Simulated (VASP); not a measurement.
Level of theory: PBE GGA, VASP's PBE PAW potentials (set 64) (plane waves; VASP 6.6.1).

Input for VASP

POSCAR:
```
Ga in layer 4 of a Ge(100) film
1
    8.1458700000     0.0000000000     0.0000000000
    0.0000000000     8.1458700000     0.0000000000
    0.0000000000     0.0000000000    31.3220000000
Ge Ga H
43 1 16
Direct
  0.0000434960   0.0006326339   0.2699301574
  0.2487902245   0.0006416113   0.3152132792
  0.2483435104   0.2502938583   0.3613269282
  0.9998280541   0.2501605967   0.4079757115
  0.9999208890   0.9997216337   0.4539296212
  0.2524052125   0.0011776504   0.4997850055
  0.2472076651   0.2500285983   0.5463341522
  0.0001331334   0.0015446826   0.6386201918
  0.2488067976   0.9979558246   0.6848018548
  0.2503892429   0.2503050390   0.7292170155
  0.9999013471   0.4991836000   0.2699089792
  0.2486878969   0.4998717728   0.3151596465
  0.2488629532   0.7502486242   0.3609887283
  0.9998131775   0.7500496408   0.4074774391
  0.0000856194   0.5003813567   0.4539474471
  0.2524572674   0.4989314937   0.4998337530
  0.2490136886   0.7501234312   0.5462261027
  0.0001429085   0.7500904566   0.5932153578
  0.9999970646   0.4983750827   0.6386298915
  0.2488415826   0.5026103000   0.6847805395
  0.2523878735   0.7501806999   0.7306988139
  0.5000201001   0.0002328855   0.2705917461
  0.7512997154   0.0006071352   0.3151517426
  0.7515092780   0.2501094815   0.3612972865
  0.4999824235   0.2499115845   0.4070013469
  0.5006850658   0.9990005239   0.4531413868
  0.7481367032   0.0018812053   0.5000963393
  0.7539917029   0.2503683133   0.5467244251
  0.5001269151   0.2500377459   0.5914106496
  0.4998775920   0.0005997064   0.6386303783
  0.7510670528   0.9977500344   0.6847500353
  0.7493722518   0.2499322510   0.7291700499
  0.4998399073   0.4996387612   0.2705565276
  0.7511133500   0.4996109403   0.3151125366
  0.7512659026   0.7500989268   0.3609183891
  0.5004664689   0.7498502210   0.4067312074
  0.5004531514   0.5009302329   0.4531287372
  0.7480927708   0.4985917249   0.5000272162
  0.7509907971   0.7500693429   0.5462594958
  0.5000670014   0.7500112903   0.5923322329
  0.5000112477   0.4993931482   0.6386451242
  0.7512288448   0.5023734113   0.6847845632
  0.7475533875   0.7500939064   0.7307104952
  0.0015401690   0.2499878696   0.5928875314
  0.9999804386   0.1511344546   0.2395517433
  0.9999534881   0.8486817784   0.2400670679
  0.4004267090   0.2499246477   0.7597140075
  0.0999496588   0.2499498374   0.7596528572
  0.9999003024   0.6511825791   0.2400404073
  0.0000135401   0.3486623955   0.2395763602
  0.3996143096   0.7501131826   0.7620031643
  0.0989406211   0.7500557312   0.7600743632
  0.5000064330   0.1504890820   0.2402277212
  0.4999927194   0.8490716486   0.2404371013
  0.8997534086   0.2499082409   0.7596412663
  0.5992856060   0.2498350607   0.7596689591
  0.4999711774   0.6506810647   0.2403915456
  0.4999072274   0.3491888040   0.2402449094
  0.9009071237   0.7499468721   0.7600275419
  0.6003288325   0.7500403904   0.7618979257
```

### KPOINTS
```
Automatic mesh
0
Gamma
3 3 1
0 0 0
```

**INCAR**
```
! general
SYSTEM =Ga in layer 4 of a Ge(100) film
PREC   =Normal
ENCUT  =450
LREAL  =Auto
LASPH  =.TRUE.
SYMPREC=1E-4

! electronic loop
EDIFF  =1E-6
NELM   =100
NELMIN =4
ALGO   =Normal
LMAXMIX=4

! smearing
ISMEAR =0
SIGMA  =0.05

! functional
GGA    =PE

! spin
ISPIN  =2
MAGMOM =60*0.0167
NUPDOWN=1

! output
LWAVE  =.FALSE.
LCHARG =.FALSE.
LORBIT =11
LVHAR  =.TRUE.

! other
LDIPOL =.TRUE.
IDIPOL =3
DIPOL  =0.5 0.5 0.5
```

POTCAR, in this order: Ge Ga H (PBE.64 set). Program: vasp_std. Read from the step before: WAVECAR.

Output

**OSZICAR**
```
       N       E                     dE             d eps       ncg     rms          rms(c)
DAV:   1    -0.244576690401E+03   -0.24458E+03   -0.17962E-04  3488   0.555E-02    0.108E-02
DAV:   2    -0.244576717018E+03   -0.26617E-04   -0.81217E-04  3552   0.119E-01    0.166E-02
DAV:   3    -0.244576644974E+03    0.72044E-04   -0.23434E-04  3112   0.653E-02    0.162E-03
DAV:   4    -0.244576645214E+03   -0.23937E-06   -0.62809E-06  3056   0.518E-03
   1 F= -.24457665E+03 E0= -.24457416E+03  d E =-.497559E-02  mag=     1.0000
```

### OUTCAR
```
------------------------ aborting loop because EDIFF is reached ----------------------------------------
  FORCE on cell =-STRESS in cart. coord.  units (eV):
  Direction    XX          YY          ZZ          XY          YZ          ZX
  --------------------------------------------------------------------------------------
  Total        9.2187649      8.5002857     -0.2447761     -0.0168487      0.0345595     -0.0706366
  in kB        7.1065512      6.5526907     -0.1886928     -0.0129883      0.0266412     -0.0544523
  external PRESSURE =       4.4901831 kB  Pullay stress =       0.0000000 kB
  volume of cell :     2078.38
      direct lattice vectors                 reciprocal lattice vectors
     8.145870000  0.000000000  0.000000000     0.122761596  0.000000000  0.000000000
     0.000000000  8.145870000  0.000000000     0.000000000  0.122761596  0.000000000
     0.000000000  0.000000000 31.322000000     0.000000000  0.000000000  0.031926441
 POSITION                                       TOTAL-FORCE (eV/Angst)
 -----------------------------------------------------------------------------------
      0.00035      0.00515      8.45475         0.002809      0.003756     -0.047390
      2.02661      0.00523      9.87311         0.008361      0.008494     -0.007540
      2.02297      2.03886     11.31748        -0.005560      0.003691     -0.004586
      8.14447      2.03778     12.77862        -0.000316     -0.005286     -0.007341
      8.14523      8.14360     14.21798         0.005259     -0.005424     -0.004510
      2.05606      0.00959     15.65427         0.004022      0.001856      0.011900
      2.01372      2.03670     17.11228         0.015194     -0.005367      0.011296
      0.00108      0.01258     20.00286        -0.004278     -0.001746      0.005452
      2.02675      8.12922     21.44936         0.009095     -0.020154      0.014181
      2.03964      2.03895     22.84054        -0.032673      0.007844     -0.016886
      8.14507      4.06628      8.45409        -0.001201      0.011714     -0.045790
      2.02578      4.07189      9.87143        -0.001387     -0.007122      0.000985
      2.02721      6.11143     11.30689        -0.002487      0.004958     -0.001836
      8.14435      6.10981     12.76301         0.004050     -0.000334      0.028280
      0.00070      4.07604     14.21854        -0.006383      0.006278     -0.005479
      2.05648      4.06423     15.65579         0.001376      0.001261      0.008981
      2.02843      6.11041     17.10889         0.003637      0.002621      0.001281
      0.00116      6.11014     18.58069        -0.016808     -0.026548      0.008065
      8.14585      4.05970     20.00317         0.010871      0.013731      0.002452
      2.02703      4.09420     21.44870         0.010292      0.014776      0.012439
      2.05592      6.11087     22.88695        -0.008189      0.008585      0.010337
      4.07310      0.00190      8.47547        -0.001221     -0.014488     -0.007433
      6.11999      0.00495      9.87118        -0.012156     -0.001848     -0.002239
      6.12170      2.03736     11.31655        -0.000987      0.007957     -0.009341
      4.07279      2.03575     12.74810         0.003207     -0.001234     -0.020488
      4.07852      8.13773     14.19329        -0.033973      0.013820     -0.005517
      6.09422      0.01532     15.66402         0.002792      0.000501      0.009153
      6.14192      2.03947     17.12450        -0.011649     -0.008392      0.002117
      4.07397      2.03677     18.52416        -0.000947     -0.003255      0.004811
      4.07194      0.00489     20.00318         0.008622     -0.006450     -0.003156
      6.11809      8.12754     21.44774        -0.000417     -0.021399      0.007151
      6.10429      2.03592     22.83906         0.033665      0.001286      0.020022
      4.07163      4.06999      8.47437        -0.001368      0.002113     -0.004881
      6.11847      4.06977      9.86995        -0.000325     -0.002911      0.001470
      6.11971      6.11021     11.30469         0.007967     -0.001167     -0.021068
      4.07673      6.10818     12.73963        -0.015380      0.017275     -0.031565
      4.07663      4.08051     14.19290         0.016908     -0.013314      0.007456
      6.09387      4.06146     15.66185         0.001226     -0.001677      0.000371
      6.11747      6.10997     17.10994         0.016333      0.002640      0.004425
      4.07348      6.10949     18.55303        -0.004590     -0.002620      0.006706
      4.07303      4.06799     20.00364         0.001374      0.014576     -0.015312
      6.11941      4.09227     21.44882        -0.019462      0.019038      0.007335
      6.08947      6.11017     22.88731         0.019359      0.001917     -0.034095
      0.01255      2.03637     18.57042        -0.010525     -0.001193      0.015077
      8.14571      1.23112      7.50324         0.001861     -0.028311      0.005478
      8.14549      6.91325      7.51938         0.001938      0.013417      0.000617
      3.26182      2.03585     23.79576         0.004413      0.001033      0.007081
      0.81418      2.03606     23.79385         0.000738      0.001165     -0.000454
      8.14506      5.30445      7.51855         0.000662     -0.022677      0.001217
      0.00011      2.84016      7.50401         0.001837      0.017464     -0.000667
      3.25521      6.11032     23.86746         0.021668     -0.001070      0.023898
      0.80596      6.10986     23.80705        -0.004276     -0.000800     -0.000304
      4.07299      1.22586      7.52441         0.000725      0.007546     -0.009951
      4.07288      6.91643      7.53097         0.000476      0.008622      0.010796
      7.32927      2.03572     23.79348        -0.002672     -0.001942     -0.002704
      4.88170      2.03512     23.79435         0.000636     -0.000285      0.002351
      4.07270      5.30036      7.52954         0.000322     -0.005668      0.002493
      4.07218      2.84445      7.52495        -0.000762     -0.006189     -0.006585
      7.33867      6.10897     23.80558         0.024927      0.000336      0.015856
      4.89020      6.10973     23.86417        -0.046632     -0.001398      0.045587
 -----------------------------------------------------------------------------------
    total drift:                               -0.047481      0.074074     -0.586881
  FREE ENERGIE OF THE ION-ELECTRON SYSTEM (eV)
  ---------------------------------------------------
  free  energy   TOTEN  =      -244.5766452136 eV

  energy  without entropy=     -244.5716696218  energy(sigma->0) =     -244.57415742

 total charge

# of ion       s       p       d       tot
------------------------------------------
    1        1.103   1.367   0.081   2.551
    2        1.121   1.237   0.053   2.412
    3        1.129   1.211   0.054   2.394
    4        1.132   1.209   0.054   2.395
    5        1.134   1.198   0.053   2.386
    6        1.136   1.196   0.053   2.385
    7        1.141   1.209   0.049   2.399
    8        1.136   1.216   0.050   2.403
    9        1.123   1.229   0.053   2.405
   10        1.103   1.361   0.080   2.544
   11        1.103   1.367   0.081   2.551
   12        1.121   1.237   0.053   2.412
   13        1.129   1.210   0.054   2.394
   14        1.132   1.206   0.054   2.392
   15        1.134   1.199   0.053   2.386
   16        1.136   1.196   0.053   2.385
   17        1.135   1.194   0.052   2.381
   18        1.135   1.196   0.054   2.385
   19        1.136   1.216   0.050   2.402
   20        1.123   1.230   0.053   2.405
   21        1.104   1.362   0.081   2.547
   22        1.102   1.366   0.081   2.549
   23        1.121   1.238   0.053   2.413
   24        1.129   1.211   0.054   2.395
...
```
(Selected blocks of OUTCAR.)

This is a static run at fixed positions, and its electronic loop converged. The geometry is not fully relaxed: forces of up to 0.065 eV/Å remain. The total moment of 1 μB is imposed by NUPDOWN, not found by the run.

The cell is a thin slab with vacuum, built from Ge (diamond).
